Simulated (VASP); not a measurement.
A convergence study with VASP on PbTiO₃ (space group no. 221 when undisturbed): a few settings are varied, all else stays as given below, so the limit is that of these other settings. One atom is moved off its site, so that forces are finite.

```
PbTiO3
1.0
    3.98985     0.00000     0.00000
    0.00000     3.98985     0.00000
    0.00000     0.00000     3.98985
Ti Pb O
1 1 3
Direct
  0.50000   0.50000   0.51253
  0.00000   0.00000   0.00000
  0.50000   0.00000   0.50000
  0.00000   0.50000   0.50000
  0.50000   0.50000   0.00000
```

Level of theory: PBE GGA, VASP's PBE PAW potentials (set 64) (plane waves; VASP). The last row used: 400 eV cut-off, 6×6×6 Γ-centred mesh, Fermi-Dirac smearing of 0.020 eV, potentials Ti_sv Pb_d O.

Unless said otherwise, spin-orbit coupling is left out, though it shifts the bands of the heavy elements here. Gaps are read on the run's mesh, which can miss a band edge.

```csv
setting,E (eV/atom),pressure (GPa),largest force (eV/Å),gap on the mesh (eV),irreducible k-points
EDIFF = 1E-01,-7.5549,-4.24,0.241,1.377,40
EDIFF = 1E-02,-7.5516,-6.71,0.168,1.658,40
EDIFF = 1E-03,-7.5517,-8.05,0.154,1.683,40
EDIFF = 1E-04,-7.5517,-7.49,0.157,1.676,40
EDIFF = 1E-05,-7.5517,-7.38,0.158,1.673,40
EDIFF = 1E-06,-7.5517,-7.41,0.158,1.673,40
EDIFF = 1E-07,-7.5517,-7.40,0.158,1.672,40
EDIFF = 1E-08,-7.5517,-7.41,0.158,1.672,40
EDIFF = 1E-10,-7.5517,-7.41,0.158,1.672,40
```

The loosest thresholds stop the SCF cycle early, so the deviations in their rows are leftovers of unfinished convergence, not properties of the crystal. At 1E-03 the energy has settled to the digits shown, while the pressure is still off.

Left out are rungs that failed or repeat a setting and relaxations that didn't move; long series are thinned to 24 rows.

The structure is a typed PbTiO3 crystal (space group no. 221). The cell was not relaxed at this level, it is distorted from the ideal structure.
